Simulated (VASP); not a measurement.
# Fe3Pb (Fm-3m) in VASP: further runs

The runs below take Fe3Pb through single point, relaxation of cell and atoms, with PBEsol.

All numbers are computed with VASP 6.6.1; they aren't measurements. Logs are shortened: lines on timing, memory, paths and dates and some standing lists are left out, and cuts for length are marked.

## Step 1: The cell of the first run

Symmetry: Fm-3m, No. 225, cubic system. The conventional cell has a = 6.028 Å, b = 6.028 Å, c = 6.028 Å, α = 90.00°, β = 90.00°, γ = 90.00°. Pb (site symmetry m-3m) has 14 Fe at 2.61 to 3.01 Å within 3.4 Å. Fe (site symmetry -43m) has 10 Fe at 2.61 to 3.01 Å and 4 Pb at 2.61 Å within 3.4 Å. Fe (site symmetry m-3m) has 8 Fe at 2.61 Å and 6 Pb at 3.01 Å within 3.4 Å.

## Step 2: Single point, PBEsol, collinear spin, ferromagnetic start

The input, INCAR:

```
SYSTEM = Fe3Pb
PREC = Accurate
ENCUT = 520
EDIFF = 1E-6
ISMEAR = -1
SIGMA = 0.05
LREAL = .False.
LASPH = .True.
NELM = 150
ALGO = Normal
ISIF = 2
LWAVE = .False.
LCHARG = .False.
ISPIN = 2
MAGMOM = 0 3 3 3
LORBIT = 11
LMAXMIX = 4
GGA = PS
NBANDS = 31
```

The input, KPOINTS:

```
Automatic mesh
0
Gamma
  7 7 7
  0 0 0
```

The input, POSCAR:

```
Fe3Pb
1.0
    0.0000000000      3.0141364290      3.0141364290
    3.0141364290      0.0000000000      3.0141364290
    3.0141364290      3.0141364290      0.0000000000
Pb Fe
1 3
Direct
    0.0000000000      0.0000000000      0.0000000000
    0.7500000000      0.7500000000      0.7500000000
    0.2500000000      0.2500000000      0.2500000000
    0.5000000000      0.5000000000      0.5000000000
```

Potentials or basis: VASP PAW PBE potentials, release 64 (Pb_d, Fe).

Started as:

```
cat potpaw_PBE.64/Pb_d/POTCAR potpaw_PBE.64/Fe/POTCAR > POTCAR
mpirun -np 1 vasp_std > vasp.out
```

OUTCAR:

```text
SYSTEM = Fe3Pb
   PREC = Accurate
   ENCUT = 520
   EDIFF = 1E-6
   ISMEAR = -1
   LREAL = .False.
   LASPH = .True.
   NELM = 150
   ISIF = 2
   ISPIN = 2
   LORBIT = 11
   GGA = PS

 ion  position               nearest neighbor table
   1  0.000  0.000  0.000-   2 2.61   2 2.61   2 2.61   2 2.61   3 2.61   3 2.61   3 2.61   3 2.61
                             4 3.01   4 3.01   4 3.01   4 3.01   4 3.01   4 3.01
   2  0.750  0.750  0.750-   4 2.61   4 2.61   4 2.61   1 2.61   4 2.61   1 2.61   1 2.61   1 2.61
                             3 3.01   3 3.01   3 3.01   3 3.01   3 3.01   3 3.01
   3  0.250  0.250  0.250-   1 2.61   1 2.61   1 2.61   1 2.61   4 2.61   4 2.61   4 2.61   4 2.61
                             2 3.01   2 3.01   2 3.01   2 3.01   2 3.01   2 3.01
   4  0.500  0.500  0.500-   3 2.61   3 2.61   3 2.61   2 2.61   3 2.61   2 2.61   2 2.61   2 2.61
                             1 3.01   1 3.01   1 3.01   1 3.01   1 3.01   1 3.01

  LATTYP: Found a face centered cubic cell.
 ALAT       =     6.0282728580

  Lattice vectors:

 A1 = (   0.0000000000,   3.0141364290,   3.0141364290)
 A2 = (   3.0141364290,   0.0000000000,   3.0141364290)
 A3 = (   3.0141364290,   3.0141364290,   0.0000000000)

Analysis of symmetry for initial positions (statically):
=====================================================================
 Subroutine PRICEL returns:
 Original cell was already a primitive cell.

 Routine SETGRP: Setting up the symmetry group for a
 face centered cubic supercell.

 Subroutine GETGRP returns: Found 48 space group operations
 (whereof 48 operations were pure point group operations)
 out of a pool of 48 trial point group operations.

The static configuration has the point symmetry O_h .

Analysis of symmetry for dynamics (positions and initial velocities):
=====================================================================
 Subroutine PRICEL returns:
 Original cell was already a primitive cell.

 Routine SETGRP: Setting up the symmetry group for a
 face centered cubic supercell.

 Subroutine GETGRP returns: Found 48 space group operations
 (whereof 48 operations were pure point group operations)
 out of a pool of 48 trial point group operations.

The dynamic configuration has the point symmetry O_h .

Analysis of structural, dynamic, and magnetic symmetry:
=====================================================================
 Subroutine PRICEL returns:
 Original cell was already a primitive cell.

 Routine SETGRP: Setting up the symmetry group for a
 face centered cubic supercell.

 Subroutine GETGRP returns: Found 48 space group operations
 (whereof 48 operations were pure point group operations)
 out of a pool of 48 trial point group operations.

The overall configuration has the point symmetry O_h .

[... 128 lines left out ...]
 spin polarized calculation
  energy-cutoff  :      520.00
  volume of cell :       54.77
 maximum number of plane-waves:      1492
   NGX = 15   NGY = 15   NGZ = 15

 number of electron      37.9999997 magnetization       6.5047542

 Free energy of the ion-electron system (eV)
  ---------------------------------------------------
  ext. energy  EPLUGINS =         0.00000000
  ---------------------------------------------------
  free energy    TOTEN  =       -29.16615272 eV

  energy without entropy =      -29.14237869  energy(sigma->0) =      -29.15426571

 E-fermi :   8.2209     XC(G=0): -12.9235

 val. band max:        8.2128988797   @ k =  -0.2857   0.2857   0.0000
 cond. band min:       8.2239510741   @ k =  -0.2857   0.1429   0.0000
 fundamental gap:      0.0110521944
 Fermi energy:         8.2209445399

 spin component 1

 k-point     1 :       0.0000    0.0000    0.0000
  band No.  band energies     occupation
      1      -8.7955      1.00000
      2      -8.7955      1.00000
      3      -8.7955      1.00000
      4      -8.6807      1.00000
      5      -8.6807      1.00000
      6      -3.8196      1.00000
[... 669 lines left out ...]
     30      19.7838      0.00000
     31      20.5155      0.00000
 Fermi energy:         8.2209445399

 spin component 2

 k-point     1 :       0.0000    0.0000    0.0000
  band No.  band energies     occupation
      1      -8.7999      1.00000
      2      -8.7999      1.00000
      3      -8.7999      1.00000
      4      -8.7059      1.00000
      5      -8.7059      1.00000
      6      -3.7576      1.00000
[... 669 lines left out ...]
     30      20.1521      0.00000
     31      21.0782      0.00000

------------------------ aborting loop because EDIFF is reached ----------------------------------------

  FORCE on cell =-STRESS in cart. coord.  units (eV):
  Direction    XX          YY          ZZ          XY          YZ          ZX
  --------------------------------------------------------------------------------------
  -------------------------------------------------------------------------------------
  Total        0.0293483      0.0293483      0.0293483     -0.0000000     -0.0000000     -0.0000000
  in kB        0.8585668      0.8585668      0.8585668     -0.0000000     -0.0000000     -0.0000000
  external PRESSURE =       0.8585668 kB  Pullay stress =       0.0000000 kB

 VOLUME and BASIS-vectors are now :
 -----------------------------------------------------------------------------
  energy-cutoff  :      520.00
  volume of cell :       54.77
      direct lattice vectors                 reciprocal lattice vectors
     0.000000000  3.014136429  3.014136429    -0.165884993  0.165884993  0.165884993
     3.014136429  0.000000000  3.014136429     0.165884993 -0.165884993  0.165884993
     3.014136429  3.014136429  0.000000000     0.165884993  0.165884993 -0.165884993

 POSITION                                       TOTAL-FORCE (eV/Angst)
 -----------------------------------------------------------------------------------
      0.00000      0.00000      0.00000         0.000000      0.000000     -0.000000
      4.52120      4.52120      4.52120        -0.000000     -0.000000     -0.000000
      1.50707      1.50707      1.50707         0.000000     -0.000000      0.000000
      3.01414      3.01414      3.01414         0.000000      0.000000     -0.000000
 -----------------------------------------------------------------------------------
    total drift:                                0.000000     -0.000000      0.000000

  FREE ENERGIE OF THE ION-ELECTRON SYSTEM (eV)
  ---------------------------------------------------
  free  energy   TOTEN  =       -29.1661527165 eV

  energy  without entropy=      -29.1423786947  energy(sigma->0) =      -29.15426571

 total charge

# of ion       s       p       d       tot
------------------------------------------
    1        1.176   1.258   9.890  12.324
    2        0.390   0.446   6.392   7.227
    3        0.390   0.446   6.392   7.227
    4        0.421   0.434   6.200   7.055
--------------------------------------------------
tot          2.376   2.584  28.873  33.833

 magnetization (x)

# of ion       s       p       d       tot
------------------------------------------
    1       -0.001  -0.072  -0.002  -0.074
    2        0.002  -0.022   2.032   2.012
    3        0.002  -0.022   2.032   2.012
    4       -0.012  -0.027   2.623   2.585
--------------------------------------------------
tot         -0.009  -0.141   6.685   6.535
```

stdout:

```text
POSCAR found type information on POSCAR PbFe
 POSCAR found :  2 types and       4 ions
 scaLAPACK will be used
 -----------------------------------------------------------------------------
|                                                                             |
|                                                                             |
|     You enforced a specific xc type in the INCAR file but a different       |
|     I HOPE YOU KNOW WHAT YOU ARE DOING!                                     |
|                                                                             |
 -----------------------------------------------------------------------------

 LDA part: xc-table for (Slater+PW92), standard interpolation
 POSCAR, INCAR and KPOINTS ok, starting setup
 FFT: planning ... GRIDC
 FFT: planning ... GRID_SOFT
 FFT: planning ... GRID
 WAVECAR not read
 entering main loop
```

Wall time 48 s (1 thread of Intel Xeon Platinum 8488C (Sapphire Rapids), shared host); peak memory 0.22 GiB.

Results:

* Free energy: -29.1662 eV
* Pressure: 0.1 GPa
* Net moment: 6.50 μB per cell
* Site moments: Pb -0.07; Fe +2.01, +2.58 (each value once) μB
* Valence electrons inside the program's atomic spheres: Pb 12.32; Fe 7.23, 7.05 (each value once)

Caveat: the PAW data sets were made with another functional, which shifts forces and pressure a little; spin-orbit coupling is left out, which moves the levels of the heavy elements.

## Step 3: Relaxation of cell and atoms, PBEsol, collinear spin, ferromagnetic start

This run uses another cell than the first one, of 16.17 Å³/atom.

The input, INCAR:

```
SYSTEM = Fe3Pb
PREC = Accurate
ENCUT = 600
EDIFF = 1E-6
ISMEAR = -1
SIGMA = 0.05
LREAL = .FALSE.
LASPH = .TRUE.
NELM = 150
ALGO = Normal
ISIF = 3
LWAVE = .FALSE.
LCHARG = .FALSE.
ISPIN = 2
MAGMOM = 0 3 3 3
LORBIT = 11
LMAXMIX = 4
GGA = PS
IBRION = 2
NSW = 90
EDIFFG = -0.015
```

The input, KPOINTS:

```
Automatic mesh
0
G
  7 7 7
  0 0 0
```

The input, POSCAR:

```
Fe3Pb
1.0
    0.0000000000      3.1860000000      3.1860000000
    3.1860000000      0.0000000000      3.1860000000
    3.1860000000      3.1860000000      0.0000000000
Pb Fe
1 3
Direct
    0.0000000000      0.0000000000      0.0000000000
    0.7500000000      0.7500000000      0.7500000000
    0.2500000000      0.2500000000      0.2500000000
    0.5000000000      0.5000000000      0.5000000000
```

Potentials or basis: VASP PAW PBE potentials, release 64 (Pb_d, Fe).

Started as:

```
cat potpaw_PBE.64/Pb_d/POTCAR potpaw_PBE.64/Fe/POTCAR > POTCAR
mpirun -np 1 vasp_std > vasp.out
```

It took 3.1 min on 1 thread of Intel Xeon Platinum 8488C (Sapphire Rapids), shared host; peak memory 0.29 GiB.

The run converged. Its results:

- Free energy: -29.1686 eV
- Relaxed volume: 13.70 Å³/atom
- Relaxed cell: a = 4.263 Å, b = 4.263 Å, c = 4.263 Å, α = 60.00°, β = 60.00°, γ = 60.00°
- Space group after relaxing (to 0.1 Å): Fm-3m (No. 225)
- Energy gained by relaxing: 146.3 meV/atom
- Ionic steps: 3
- Pressure after relaxing: 0.1 GPa
- Net moment: 6.51 μB per cell
- Site moments: Pb -0.07; Fe +2.01, +2.58 (each value once) μB
- Valence electrons inside the program's atomic spheres: Pb 12.32; Fe 7.23, 7.05 (each value once)

Step by step:
| step | energy change (eV) | largest force (eV/Å) | pressure (GPa) | volume (Å³) |
| --- | --- | --- | --- | --- |
| 1 | 0.0000 | 0.0000 | -15.07 | 64.68 |
| 2 | -0.4705 | 0.0000 | 11.70 | 51.46 |
| 3 | -0.5852 | 0.0000 | 0.15 | 54.78 |

Final structure:
```cif
data_structure
_symmetry_space_group_name_H-M 'P 1'
_symmetry_Int_Tables_number 1
_cell_length_a 4.2630
_cell_length_b 4.2630
_cell_length_c 4.2630
_cell_angle_alpha 60.000
_cell_angle_beta 60.000
_cell_angle_gamma 60.000
_cell_volume 54.78
loop_
_atom_site_label
_atom_site_type_symbol
_atom_site_fract_x
_atom_site_fract_y
_atom_site_fract_z
_atom_site_occupancy
Pb1 Pb 0.00000 0.00000 0.00000 1
Fe1 Fe 0.75000 0.75000 0.75000 1
Fe2 Fe 0.25000 0.25000 0.25000 1
Fe3 Fe 0.50000 0.50000 0.50000 1
```

Levels at points of the mesh, in eV from the Fermi level:
Spin up:
| k point | band 18 | band 19 | band 20 | band 21 | band 22 | band 23 | band 24 | band 25 | band 26 | band 27 |
| --- | --- | --- | --- | --- | --- | --- | --- | --- | --- | --- |
| (0.00, 0.00, 0.00) | -1.03 | -1.03 | -0.98 | -0.98 | 1.88 | 4.20 | 4.20 | 4.20 | 5.50 | 5.50 |
Spin down:
```
           k point  band 14  band 15  band 16  band 17  band 18  band 19
(0.00, 0.00, 0.00)    -1.21     0.85     0.85     0.85     1.25     1.25
```

Caveat: the volume moved by over 15 % at a fixed basis, so the end points are rough; the PAW data sets were made with another functional, which shifts forces and pressure a little; spin-orbit coupling is left out, which moves the levels of the heavy elements.
